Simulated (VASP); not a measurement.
Calculation: PBE GGA, VASP's PBE PAW potentials (set 64) (plane waves; VASP 6.6.1).

VASP input:

File KPOINTS:
```
Automatic mesh
0
G
5 8 5
```

File POSCAR:
```
SiNi
1
    5.2191770000     0.0000000000     0.0000000000
    0.0000000000     3.3714520000     0.0000000000
    0.0000000000     0.0000000000     5.6538840000
Si Ni
4 4
Direct
  0.8210900000   0.7500000000   0.5823200000
  0.1789100000   0.2500000000   0.4176800000
  0.6789100000   0.2500000000   0.0823200000
  0.3210900000   0.7500000000   0.9176800000
  0.5079500000   0.2500000000   0.6885200000
  0.4920500000   0.7500000000   0.3114800000
  0.9920500000   0.7500000000   0.1885200000
  0.0079500000   0.2500000000   0.8114800000
```

### INCAR
```
LCHARG = .FALSE.
LASPH = .TRUE.
ISIF = 2
ENCUT = 300
SIGMA = 0.2   ! width (eV)
PREC = Accurate
LMAXMIX = 4   ! l cut-off of mixed one-centre charges
ISMEAR = 0   ! Gaussian
ALGO = Normal   ! blocked Davidson
LREAL = .FALSE.   ! projection in real space or not
EDIFF = 1E-6
NELM = 100   ! most electronic steps
GGA = PE
SYSTEM = SiNi
LWAVE = .FALSE.
```

POTCAR, in this order: Si Ni (PBE.64 set). Program: vasp_std.

Output of the run:

OSZICAR:
```
       N       E                     dE             d eps       ncg     rms          rms(c)
DAV:   1     0.274433312840E+03    0.27443E+03   -0.17299E+04  2970   0.128E+03
DAV:   2    -0.317499414180E+02   -0.30618E+03   -0.29965E+03  2970   0.322E+02
DAV:   3    -0.536848404637E+02   -0.21935E+02   -0.21495E+02  3477   0.100E+02
DAV:   4    -0.545084546641E+02   -0.82361E+00   -0.81781E+00  3668   0.183E+01
DAV:   5    -0.545355236731E+02   -0.27069E-01   -0.27046E-01  3783   0.311E+00    0.274E+01
DAV:   6    -0.648167988181E+02   -0.10281E+02   -0.22394E+02  3694   0.184E+02    0.368E+01
DAV:   7    -0.474289649615E+02    0.17388E+02   -0.58894E+01  3560   0.111E+02    0.703E+00
DAV:   8    -0.477553639350E+02   -0.32640E+00   -0.10017E+01  4275   0.228E+01    0.411E+00
DAV:   9    -0.476137313348E+02    0.14163E+00   -0.85510E-01  3961   0.115E+01    0.847E-01
DAV:  10    -0.476133927847E+02    0.33855E-03   -0.31552E-02  3522   0.170E+00    0.522E-01
DAV:  11    -0.476114530108E+02    0.19398E-02   -0.94534E-03  4601   0.118E+00    0.139E-01
DAV:  12    -0.476113917033E+02    0.61307E-04   -0.43421E-04  3272   0.140E-01    0.845E-02
DAV:  13    -0.476113375031E+02    0.54200E-04   -0.15192E-04  4640   0.114E-01    0.320E-02
DAV:  14    -0.476113374659E+02    0.37151E-07   -0.18327E-05  3371   0.278E-02    0.709E-03
DAV:  15    -0.476113369647E+02    0.50126E-06   -0.10063E-06  1839   0.730E-03
   1 F= -.47611337E+02 E0= -.47588622E+02  d E =-.454302E-01
```

OUTCAR:
```
------------------------ aborting loop because EDIFF is reached ----------------------------------------
  FORCE on cell =-STRESS in cart. coord.  units (eV):
  Direction    XX          YY          ZZ          XY          YZ          ZX
  --------------------------------------------------------------------------------------
  Total       -2.8056486     -1.3578411     -1.6287469      0.0000000      0.0000000      0.0000000
  in kB      -45.1833008    -21.8672232    -26.2300001      0.0000000      0.0000000      0.0000000
  external PRESSURE =     -31.0935080 kB  Pullay stress =       0.0000000 kB
  volume of cell :       99.49
      direct lattice vectors                 reciprocal lattice vectors
     5.219177000  0.000000000  0.000000000     0.191601090  0.000000000  0.000000000
     0.000000000  3.371452000  0.000000000     0.000000000  0.296608108  0.000000000
     0.000000000  0.000000000  5.653884000     0.000000000  0.000000000  0.176869564
 POSITION                                       TOTAL-FORCE (eV/Angst)
 -----------------------------------------------------------------------------------
      4.28541      2.52859      3.29237        -0.037671      0.000000      0.022445
      0.93376      0.84286      2.36151         0.037671      0.000000     -0.022445
      3.54335      0.84286      0.46543         0.037671      0.000000      0.022445
      1.67583      2.52859      5.18846        -0.037671      0.000000     -0.022445
      2.65108      0.84286      3.89281        -0.015286      0.000000      0.027413
      2.56810      2.52859      1.76107         0.015286     -0.000000     -0.027413
      5.17768      2.52859      1.06587         0.015286      0.000000      0.027413
      0.04149      0.84286      4.58801        -0.015286      0.000000     -0.027413
 -----------------------------------------------------------------------------------
    total drift:                               -0.000000     -0.000000     -0.000000
  FREE ENERGIE OF THE ION-ELECTRON SYSTEM (eV)
  ---------------------------------------------------
  free  energy   TOTEN  =       -47.6113369647 eV

  energy  without entropy=      -47.5659067748  energy(sigma->0) =      -47.58862187
```
(Selected blocks of OUTCAR.)

At this cut-off the stress carries a Pulay error, which pulls relaxed volumes low.

The structure comes from a computed database's SiNi entry (orthorhombic, Pnma). The cell was scaled from that entry's and not relaxed at this level, so the stress also reflects the chosen cell size. The run is not spin-polarised, so no magnetic state was tried.
